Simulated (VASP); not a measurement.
# TbBi2ClO4 (P1) in VASP: single point with PBE

Aim: the single point of TbBi2ClO4 with PBE.

Program: VASP 6.6.1. These are calculated values, not measurements. Logs are shortened: lines on timing, memory, paths and dates and some standing lists are left out, and cuts for length are marked.

### Step 1. The cell of the first run

The typed cell holds 8 atoms: a = 3.978 Å, b = 3.978 Å, c = 9.176 Å, α = 90.02°, β = 90.02°, γ = 90.01°.

### Step 2. Single point, PBE

File POSCAR:

```
TbBi2ClO4
1.0
    3.9776330000     -0.0003760000     -0.0008360000
   -0.0003760000      3.9776080000     -0.0006400000
   -0.0019290000     -0.0014760000      9.1758320000
Tb Bi Cl O
1 2 1 4
Direct
    0.9967750000      0.9859320000      0.9913700000
    0.4783630000      0.4684120000      0.7155680000
    0.4669970000      0.4997110000      0.2944530000
    0.0301890000      0.0033750000      0.5036860000
    0.4791740000      0.0030060000      0.8429760000
    0.9900480000      0.5080430000      0.8423360000
    0.5142460000      0.0022480000      0.1566140000
    0.0127710000      0.5176860000      0.1556800000
```

File INCAR.step1:

```
SYSTEM = TbBi2ClO4
ALGO = Normal ; EDIFF = 1E-7
ENCUT = 520 ; GGA = PE
ISIF = 2 ; ISMEAR = -1
LASPH = .TRUE. ; LCHARG = .TRUE.
LMAXMIX = 6 ; LREAL = .FALSE.
LWAVE = .FALSE. ; NBANDS = 50
NELM = 100 ; PREC = Accurate
SIGMA = 0.1
```

File KPOINTS.step1:

```
Automatic mesh
0
Gamma
  5 5 2
  0.5 0.5 0.5
```

File INCAR.step2:

```
SYSTEM = TbBi2ClO4
ALGO = Normal ; EDIFF = 1E-7
ENCUT = 520 ; GGA = PE
ICHARG = 11 ; ISIF = 2
ISMEAR = -5 ; LASPH = .TRUE.
LCHARG = .FALSE. ; LMAXMIX = 6
LORBIT = 11 ; LREAL = .FALSE.
LWAVE = .FALSE. ; NEDOS = 1001
NELM = 100 ; PREC = Accurate
SIGMA = 0.1
```

File KPOINTS.step2:

```
k-points
0
G
  8 8 3
  0 0 0
```

Potentials or basis: VASP PAW PBE potentials, release 64 (Tb, Bi_d, Cl, O).

Command:

```
> cat potpaw_PBE.64/Tb/POTCAR potpaw_PBE.64/Bi_d/POTCAR potpaw_PBE.64/Cl/POTCAR potpaw_PBE.64/O/POTCAR > POTCAR
> cp INCAR.step1 INCAR
> cp KPOINTS.step1 KPOINTS
> mpirun -np 1 vasp_std > vasp.out
> cp INCAR.step2 INCAR
> cp KPOINTS.step2 KPOINTS
> mpirun -np 1 vasp_std > vasp.out
```

OUTCAR:

```text
SYSTEM = TbBi2ClO4
   EDIFF = 1E-7
   ENCUT = 520
   GGA = PE
   ICHARG = 11
   ISIF = 2
   ISMEAR = -5
   LASPH = .TRUE.
   LORBIT = 11
   LREAL = .FALSE.
   NELM = 100
   PREC = Accurate

 ion  position               nearest neighbor table
   1  0.997  0.986  0.991-   6 2.34   5 2.35   8 2.40   7 2.45   5 2.47   6 2.49   7 2.56   8 2.60
                             2 3.71
   2  0.478  0.468  0.716-   5 2.19   6 2.27   6 2.35   5 2.43   4 3.22   1 3.71   3 3.87
   3  0.467  0.500  0.294-   8 2.21   7 2.36   7 2.37   8 2.52   4 3.26   4 3.27   2 3.87
   4  0.030  0.003  0.504-   2 3.22   3 3.26   3 3.27
   5  0.479  0.003  0.843-   2 2.19   1 2.35   2 2.43   1 2.47
   6  0.990  0.508  0.842-   2 2.27   1 2.34   2 2.35   1 2.49
   7  0.514  0.002  0.157-   3 2.36   3 2.37   1 2.45   1 2.56
   8  0.013  0.518  0.156-   3 2.21   1 2.40   3 2.52   1 2.60

  LATTYP: Found a triclinic cell.
 ALAT       =     3.9776331056
 B/A-ratio  =     1.4143427650
 C/A-ratio  =     2.3068573893
 COS(alpha) =     0.0000697497
 COS(beta)  =     0.0004203862
 COS(gamma) =     0.7071758328

  Lattice vectors:

 A1 = (   3.9776330000,  -0.0003760000,  -0.0008360000)
 A2 = (   3.9780090000,  -3.9779840000,  -0.0001960000)
 A3 = (   0.0019290000,   0.0014760000,  -9.1758320000)

Analysis of symmetry for initial positions (statically):
=====================================================================
 Subroutine PRICEL returns:
 Original cell was already a primitive cell.

 Routine SETGRP: Setting up the symmetry group for a
 triclinic supercell.

 Subroutine GETGRP returns: Found  1 space group operations
 (whereof  1 operations were pure point group operations)
 out of a pool of  2 trial point group operations.

The static configuration has the point symmetry C_1 .

Analysis of symmetry for dynamics (positions and initial velocities):
=====================================================================
 Subroutine PRICEL returns:
 Original cell was already a primitive cell.

 Routine SETGRP: Setting up the symmetry group for a
 triclinic supercell.

 Subroutine GETGRP returns: Found  1 space group operations
 (whereof  1 operations were pure point group operations)
[... 124 lines left out ...]
   POTIM  = 0.5000    time-step for ionic-motion
   TEBEG  =    0.0;   TEEND  =   0.0 temperature during run
   PSTRESS=    0.0 pullay stress
   NELECT =      80.0000    total number of electrons
   NUPDOWN=      -1.0000    fix difference up-down
   EMIN   =  10.00;   EMAX   =-10.00  energy-range for DOS
   EFERMI =   0.00;   METHOD = LEGACY
   ISMEAR =    -5;   SIGMA  =   0.10  broadening in eV -4-tet -1-fermi 0-gaus
   EFERMI_NEDOS =   21; number of points for ismear=-14 and -15
   IALGO  =     38    algorithm
   IMIX   =      4    mixing-type and parameters
     AMIX     =   0.40;   BMIX     =  1.00
     AMIX_MAG =   1.60;   BMIX_MAG =  1.00
  volume/ion in A,a.u.               =      18.15       122.46
  Fermi-wavevector in a.u.,A,eV,Ry     =   1.342170  2.536333 24.509803  1.801420
  Thomas-Fermi vector in A             =   2.470345
   LORBIT       =     11    0 simple, 1 ext, 2 COOP (PROOUT), +10 PAW based schemes
   GGA     = PE    functional components
   LHFCALC =     F    Hartree Fock is set to
   AEXX    =    0.0000 exact exchange contribution
   IVDW    =     0    specifies the selected vdW correction
   LEPSILON=     F    determine dielectric tensor
   LRPA    =     F    only Hartree local field effects (RPA)
 non-spin polarized calculation
 Fermi weights with tetrahedron method with Bloechl corrections
  energy-cutoff  :      520.00
  volume of cell :      145.18
 maximum number of plane-waves:      3958
 NGX is ok and might be reduce to    30

 number of electron      80.0000007 magnetization

 Free energy of the ion-electron system (eV)
  ---------------------------------------------------
  ext. energy  EPLUGINS =         0.00000000
  ---------------------------------------------------
  free energy    TOTEN  =       -48.31764563 eV

  energy without entropy =      -48.31764563  energy(sigma->0) =      -48.31764563

 E-fermi :   4.8493     XC(G=0): -10.0924

 val. band max:        4.8504842411   @ k =  -0.2500   0.2500   0.0000
 cond. band min:       4.8188755680   @ k =  -0.0000  -0.0000   0.3333
 fundamental gap:     -0.0316086731
 Fermi energy:         4.8492812036

 k-point     1 :       0.0000    0.0000    0.0000
  band No.  band energies     occupation
      1     -38.1489      2.00000
      2     -18.7523      2.00000
      3     -18.6887      2.00000
      4     -18.6593      2.00000
      5     -18.6416      2.00000
      6     -18.5700      2.00000
[... 1213 lines left out ...]
     47       8.0570      0.00000
     48       8.2991      0.00000

 [... further k-points ...]
[... 5 lines left out ...]
  --------------------------------------------------------------------------------------
  -------------------------------------------------------------------------------------
  Total       -4.8148628     -4.8051226     -5.3416835      0.2348993     -0.5444396      0.2262664
  in kB      -53.1376558    -53.0301615    -58.9517399      2.5923893     -6.0085289      2.4971152
  external PRESSURE =     -55.0398524 kB  Pullay stress =       0.0000000 kB

 VOLUME and BASIS-vectors are now :
 -----------------------------------------------------------------------------
  energy-cutoff  :      520.00
  volume of cell :      145.18
      direct lattice vectors                 reciprocal lattice vectors
     3.977633000 -0.000376000 -0.000836000     0.251405812  0.000023774  0.000052856
    -0.000376000  3.977608000 -0.000640000     0.000023774  0.251407387  0.000040446
    -0.001929000 -0.001476000  9.175832000     0.000022907  0.000017537  0.108981951

 POSITION                                       TOTAL-FORCE (eV/Angst)
 -----------------------------------------------------------------------------------
      3.96252      3.91981      9.09518        -0.123209      0.487622      1.255879
      1.90120      1.86192      6.56523         0.066452      0.392318      1.033116
      1.85679      1.98704      2.70114         0.316753      0.056347     -2.671441
      0.11911      0.01267      4.62171        -0.069846      0.031069      0.023811
      1.90435      0.01053      7.73460         0.318150     -0.278419     -0.304881
      3.93623      2.01918      7.72798        -0.129638     -0.393940     -0.441710
      2.04518      0.00852      1.43663        -0.274084      0.084981      0.601165
      0.05030      2.05892      1.42815        -0.104577     -0.379979      0.504060
 -----------------------------------------------------------------------------------
    total drift:                               -0.003407      0.020787     -0.001304

  FREE ENERGIE OF THE ION-ELECTRON SYSTEM (eV)
  ---------------------------------------------------
  free  energy   TOTEN  =       -48.3176456268 eV

  energy  without entropy=      -48.3176456268  energy(sigma->0) =      -48.31764563

 total charge

# of ion       s       p       d       f       tot
--------------------------------------------------
    1        2.020   5.657   0.338   8.271  16.286
    2        1.599   0.921  10.006   0.000  12.526
    3        1.592   0.914   9.987   0.000  12.493
    4        1.600   3.509   0.000   0.000   5.110
    5        1.571   3.401   0.000   0.000   4.972
    6        1.571   3.394   0.000   0.000   4.965
    7        1.572   3.344   0.000   0.000   4.915
    8        1.573   3.356   0.000   0.000   4.928
--------------------------------------------------
tot         13.097  24.496  20.331   8.271  66.196
```

OUTCAR.step1:

```text
SYSTEM = TbBi2ClO4
   EDIFF = 1E-7
   ENCUT = 520
   GGA = PE
   ISIF = 2
[... 1522 lines left out ...]
      1.90435      0.01053      7.73460         0.337910     -0.241982     -0.374368
      3.93623      2.01918      7.72798        -0.122436     -0.406417     -0.510573
      2.04518      0.00852      1.43663        -0.289976      0.107922      0.690282
      0.05030      2.05892      1.42815        -0.073851     -0.383545      0.596655
 -----------------------------------------------------------------------------------
    total drift:                               -0.000237      0.001009      0.000277

  FREE ENERGIE OF THE ION-ELECTRON SYSTEM (eV)
  ---------------------------------------------------
  free  energy   TOTEN  =       -48.7599449080 eV

  energy  without entropy=      -48.0308596632  energy(sigma->0) =      -48.39540229
```

OSZICAR.step1:

```text
N       E                     dE             d eps       ncg     rms          rms(c)
DAV:   1     0.923104693815E+03    0.92310E+03   -0.36551E+04  3798   0.603E+03
DAV:   2     0.133274387922E+03   -0.78983E+03   -0.74059E+03  3560   0.995E+02
DAV:   3    -0.412791137768E+02   -0.17455E+03   -0.15825E+03  3600   0.262E+02
[... 13 lines left out ...]
DAV:  79    -0.487599492701E+02   -0.14699E-05   -0.47541E-07  2440   0.182E-02    0.273E-02
DAV:  80    -0.487599473833E+02    0.18868E-05   -0.70663E-07  2912   0.206E-02    0.164E-02
DAV:  81    -0.487599447323E+02    0.26510E-05   -0.35441E-06  3616   0.586E-02    0.940E-03
DAV:  82    -0.487599448954E+02   -0.16318E-06   -0.15166E-06  3952   0.956E-03    0.102E-02
DAV:  83    -0.487599449080E+02   -0.12562E-07   -0.64444E-08  1448   0.601E-03
   1 F= -.48759945E+02 E0= -.48395402E+02  d E =-.729085E+00
```

Wall time 28 min (1 thread of Intel Xeon Platinum 8488C (Sapphire Rapids), shared host); peak memory 0.74 GiB.

What came out:

- Valence electrons inside the program's atomic spheres: Tb 16.29; Bi 12.53, 12.49; Cl 5.11; O 4.97, 4.96, 4.92, 4.93

Caveat: spin-orbit coupling is left out, which moves the levels of the heavy elements; the run has no spin polarisation; semilocal functionals describe open f shells poorly, which spoils levels, moments and volumes; tetrahedron occupations give inexact forces and stress in metals. Spin polarisation is off, so any magnetic state and its effect on volume and gap are missing.
